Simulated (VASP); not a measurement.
OSZICAR of a VASP run on MoSe2 (2H layered):

OSZICAR:
```
       N       E                     dE             d eps       ncg     rms          rms(c)
DAV:   1     0.372848907612E+03    0.37285E+03   -0.25678E+04  1136   0.127E+03
DAV:   2    -0.237717598200E+02   -0.39662E+03   -0.38784E+03  1250   0.347E+02
DAV:   3    -0.449589839037E+02   -0.21187E+02   -0.21057E+02  1282   0.679E+01
DAV:   4    -0.453588367966E+02   -0.39985E+00   -0.39890E+00  1197   0.910E+00
DAV:   5    -0.453691343548E+02   -0.10298E-01   -0.10294E-01  1372   0.124E+00    0.273E+01
DAV:   6    -0.439842464879E+02    0.13849E+01   -0.16010E+01  1059   0.206E+01    0.761E+00
DAV:   7    -0.436298894351E+02    0.35436E+00   -0.98552E+00  1068   0.142E+01    0.710E+00
DAV:   8    -0.432583036029E+02    0.37159E+00   -0.15955E+00  1184   0.649E+00    0.177E+00
DAV:   9    -0.432608290979E+02   -0.25255E-02   -0.15012E-01  1333   0.181E+00    0.975E-01
DAV:  10    -0.432558131483E+02    0.50159E-02   -0.34906E-02  1214   0.106E+00    0.121E-01
DAV:  11    -0.432559240952E+02   -0.11095E-03   -0.97054E-04  1195   0.171E-01    0.620E-02
DAV:  12    -0.432558874404E+02    0.36655E-04   -0.28035E-04  1231   0.890E-02    0.142E-02
DAV:  13    -0.432558936137E+02   -0.61733E-05   -0.35818E-05  1203   0.323E-02    0.133E-02
DAV:  14    -0.432558935069E+02    0.10678E-06   -0.52149E-06  1032   0.131E-02
   1 F= -.43255894E+02 E0= -.43255894E+02  d E =-.432559E+02
       N       E                     dE             d eps       ncg     rms          rms(c)
DAV:   1    -0.432560563376E+02   -0.16272E-03   -0.76250E-03  1041   0.486E-01    0.641E-02
DAV:   2    -0.432560031189E+02    0.53219E-04   -0.69591E-04  1203   0.143E-01    0.402E-02
DAV:   3    -0.432559848295E+02    0.18289E-04   -0.85887E-05  1167   0.457E-02    0.161E-02
DAV:   4    -0.432559804006E+02    0.44289E-05   -0.24673E-05  1144   0.259E-02    0.744E-03
DAV:   5    -0.432559801660E+02    0.23468E-06   -0.14942E-06   755   0.601E-03
   2 F= -.43255980E+02 E0= -.43255980E+02  d E =-.866590E-04
```

**Question.** Which electronic solver shows in the log?

**Answer.** It is blocked Davidson (ALGO = Normal, or the opening steps of other solvers). The INCAR had ALGO = Normal.

**Question.** Can the final energy be trusted as converged?

**Answer.** The run converged. It stopped with EDIFF = 1E-6, NELM = 100, NSW = 60 and EDIFFG = -0.02 after 2 ionic steps (PBEsol GGA, plane waves, VASP's PBE PAW potentials (set 64)). Without a dispersion term in the relaxation, distances and binding between the weakly bound layers, chains or molecules are unreliable, and so is what depends on them.

The compound is MoSe2 in the 2H layered structure. This run relaxes it. Symmetry was kept, so distortions that lower it aren't found. The start is the result of an earlier pass.
